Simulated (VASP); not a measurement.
Calculation: rev-vdW-DF2, VASP's PBE PAW potentials (set 64) (plane waves; VASP).

VASP input:

### POSCAR
```
PbI2
1.0
  2.2438049751  -3.8863843768   0.0000000000
  2.2438049751   3.8863843768   0.0000000000
  0.0000000000   0.0000000000   6.8853404788
Pb I
1 2
Cart
  0.0000000000   0.0000000000   0.0000000000
  2.2438049751   1.2954640499   1.8507327637
  2.2438049751  -1.2954640499   5.0346077151
```

### KPOINTS
```
kpoints
0
Gamma
  6 6 3
0 0 0
```

### INCAR
```
SYSTEM = PbI2
PREC = Accurate; ENCUT = 520; LREAL = .FALSE.
LASPH = .TRUE.
EDIFF = 1E-7; NELM = 100; ALGO = Normal
LMAXMIX = 4
ISMEAR = 0; SIGMA = 0.05
GGA = MK; LUSE_VDW = .TRUE.; AGGAC = 0.0
PARAM1 = 0.1234568; PARAM2 = 0.7114; ZAB_VDW = -1.8867
IBRION = 2; NSW = 30; ISIF = 4
EDIFFG = -0.01
LWAVE = .FALSE.; LCHARG = .FALSE.
```

POTCAR, in this order: Pb_d I (PBE.64 set). Program: vasp_std.

The run wrote:

### OSZICAR
```
       N       E                     dE             d eps       ncg     rms          rms(c)
DAV:   1     0.240190415697E+03    0.24019E+03   -0.11982E+04   612   0.139E+03
DAV:   2     0.177759052116E+02   -0.22241E+03   -0.21661E+03   728   0.332E+02
DAV:   3    -0.176191345220E+01   -0.19538E+02   -0.19358E+02   782   0.105E+02
DAV:   4    -0.238330566606E+01   -0.62139E+00   -0.62046E+00   844   0.233E+01
DAV:   5    -0.239588742364E+01   -0.12582E-01   -0.12581E-01   774   0.263E+00    0.379E+00
DAV:   6    -0.224224163046E+01    0.15365E+00   -0.40299E-01   794   0.460E+00    0.250E+00
DAV:   7    -0.224005787454E+01    0.21838E-02   -0.15665E-01   756   0.209E+00    0.989E-01
DAV:   8    -0.224105669565E+01   -0.99882E-03   -0.20205E-02   652   0.138E+00    0.211E-01
DAV:   9    -0.224114987387E+01   -0.93178E-04   -0.22615E-03   650   0.403E-01    0.883E-02
DAV:  10    -0.224123692526E+01   -0.87051E-04   -0.25473E-04   654   0.135E-01    0.258E-02
DAV:  11    -0.224124537165E+01   -0.84464E-05   -0.26586E-05   794   0.339E-02    0.112E-02
DAV:  12    -0.224124582998E+01   -0.45833E-06   -0.80560E-06   668   0.196E-02    0.171E-03
DAV:  13    -0.224124583218E+01   -0.21978E-08   -0.42042E-07   686   0.414E-03
   1 F= -.22412458E+01 E0= -.22412458E+01  d E =-.224125E+01
       N       E                     dE             d eps       ncg     rms          rms(c)
DAV:   1    -0.224896261525E+01   -0.77168E-02   -0.38240E-01   620   0.288E+00    0.196E-01
DAV:   2    -0.225041341739E+01   -0.14508E-02   -0.16814E-02   664   0.792E-01    0.741E-02
DAV:   3    -0.225038399797E+01    0.29419E-04   -0.32006E-04   744   0.153E-01    0.613E-02
DAV:   4    -0.225035439476E+01    0.29603E-04   -0.39757E-05   790   0.665E-02    0.216E-02
DAV:   5    -0.225034942989E+01    0.49649E-05   -0.15515E-05   898   0.401E-02    0.810E-03
DAV:   6    -0.225034939776E+01    0.32135E-07   -0.11113E-06   666   0.806E-03    0.684E-03
DAV:   7    -0.225034938815E+01    0.96043E-08   -0.72827E-08   332   0.218E-03
   2 F= -.22503494E+01 E0= -.22503494E+01  d E =-.910356E-02
       N       E                     dE             d eps       ncg     rms          rms(c)
DAV:   1    -0.225007143760E+01    0.27796E-03   -0.34317E+00   614   0.862E+00    0.594E-01
DAV:   2    -0.226371503406E+01   -0.13644E-01   -0.15773E-01   656   0.239E+00    0.242E-01
DAV:   3    -0.226342575055E+01    0.28928E-03   -0.30011E-03   724   0.458E-01    0.205E-01
DAV:   4    -0.226316121209E+01    0.26454E-03   -0.36098E-04   870   0.182E-01    0.786E-02
DAV:   5    -0.226310543673E+01    0.55775E-04   -0.15294E-04   890   0.126E-01    0.200E-02
DAV:   6    -0.226310620360E+01   -0.76687E-06   -0.15537E-05   666   0.284E-02    0.223E-02
DAV:   7    -0.226310630962E+01   -0.10602E-06   -0.56126E-07   688   0.618E-03    0.166E-02
DAV:   8    -0.226310637883E+01   -0.69209E-07   -0.74624E-07   624   0.653E-03
   3 F= -.22631064E+01 E0= -.22631064E+01  d E =-.218605E-01
       N       E                     dE             d eps       ncg     rms          rms(c)
DAV:   1    -0.226309338206E+01    0.12928E-04   -0.23972E-02   612   0.720E-01    0.481E-02
DAV:   2    -0.226318304512E+01   -0.89663E-04   -0.10357E-03   658   0.198E-01    0.200E-02
DAV:   3    -0.226318107366E+01    0.19715E-05   -0.19560E-05   740   0.379E-02    0.165E-02
DAV:   4    -0.226317885045E+01    0.22232E-05   -0.26441E-06   790   0.172E-02    0.582E-03
DAV:   5    -0.226317839451E+01    0.45594E-06   -0.99103E-07   860   0.962E-03    0.214E-03
DAV:   6    -0.226317837412E+01    0.20389E-07   -0.48253E-08   320   0.191E-03
   4 F= -.22631784E+01 E0= -.22631784E+01  d E =-.219325E-01
       N       E                     dE             d eps       ncg     rms          rms(c)
DAV:   1    -0.226386404103E+01   -0.68565E-03   -0.36214E-02   612   0.137E+00    0.125E-01
DAV:   2    -0.226355319440E+01    0.31085E-03   -0.14167E-03   800   0.395E-01    0.739E-02
DAV:   3    -0.226337262402E+01    0.18057E-03   -0.23955E-04   782   0.188E-01    0.303E-02
DAV:   4    -0.226335406528E+01    0.18559E-04   -0.57249E-05   832   0.879E-02    0.696E-03
DAV:   5    -0.226335426774E+01   -0.20247E-06   -0.45788E-06   896   0.198E-02    0.373E-03
DAV:   6    -0.226335434448E+01   -0.76741E-07   -0.27214E-07   580   0.484E-03
   5 F= -.22633543E+01 E0= -.22633543E+01  d E =-.175970E-03
       N       E                     dE             d eps       ncg     rms          rms(c)
DAV:   1    -0.226720605651E+01   -0.38518E-02   -0.26081E-01   612   0.367E+00    0.334E-01
DAV:   2    -0.226497117411E+01    0.22349E-02   -0.10070E-02   680   0.959E-01    0.197E-01
DAV:   3    -0.226369432234E+01    0.12769E-02   -0.17178E-03   708   0.419E-01    0.830E-02
DAV:   4    -0.226355230393E+01    0.14202E-03   -0.35352E-04   812   0.230E-01    0.210E-02
DAV:   5    -0.226355417240E+01   -0.18685E-05   -0.40901E-05   818   0.548E-02    0.107E-02
DAV:   6    -0.226355465631E+01   -0.48392E-06   -0.21437E-06   640   0.134E-02    0.386E-03
DAV:   7    -0.226355492441E+01   -0.26809E-06   -0.44374E-07   644   0.550E-03    0.140E-03
DAV:   8    -0.226355491610E+01    0.83087E-08   -0.21426E-08   324   0.172E-03
   6 F= -.22635549E+01 E0= -.22635549E+01  d E =-.376542E-03
```

OUTCAR:
```
------------------------ aborting loop because EDIFF is reached ----------------------------------------
  FORCE on cell =-STRESS in cart. coord.  units (eV):
  Direction    XX          YY          ZZ          XY          YZ          ZX
  --------------------------------------------------------------------------------------
  Total        0.7162322      0.7162323      0.7168482      0.0000000      0.0000000      0.0000000
  in kB        9.5560441      9.5560452      9.5642628      0.0000000      0.0000000      0.0000000
  external PRESSURE =       9.5587840 kB  Pullay stress =       0.0000000 kB
  volume of cell :      120.08
      direct lattice vectors                 reciprocal lattice vectors
     2.247214950 -3.892290685  0.000000000     0.222497630 -0.128459059 -0.000000000
     2.247214950  3.892290685  0.000000000     0.222497630  0.128459059 -0.000000000
     0.000000000 -0.000000000  6.864460287    -0.000000000  0.000000000  0.145677877
  FREE ENERGIE OF THE ION-ELECTRON SYSTEM (eV)
  ---------------------------------------------------
  free  energy   TOTEN  =        -2.2635549161 eV

  energy  without entropy=       -2.2635549161  energy(sigma->0) =       -2.26355492

 reached required accuracy - stopping structural energy minimisation
```
(Selected blocks of OUTCAR.)

File CONTCAR:
```
PbI2
   1.00000000000000
     2.2472149501755405   -3.8922906846006056    0.0000000000000000
     2.2472149501755405    3.8922906846006056    0.0000000000000000
     0.0000000000000000   -0.0000000000000000    6.8644602869406084
  Pb              I
     1     2
Direct
     0.0000000000000000    1.0000000000000000    0.0000000000000000
     0.3333330000000032    0.6666669999999968    0.2787878120407383
     0.6666669999999968    0.3333330000000032    0.7212121879592617
```

The compound is PbI2 in the 1T layered structure. This cell is one point of a volume scan, at 0.94 of the reference volume. Symmetry was kept, so distortions that lower it aren't found.
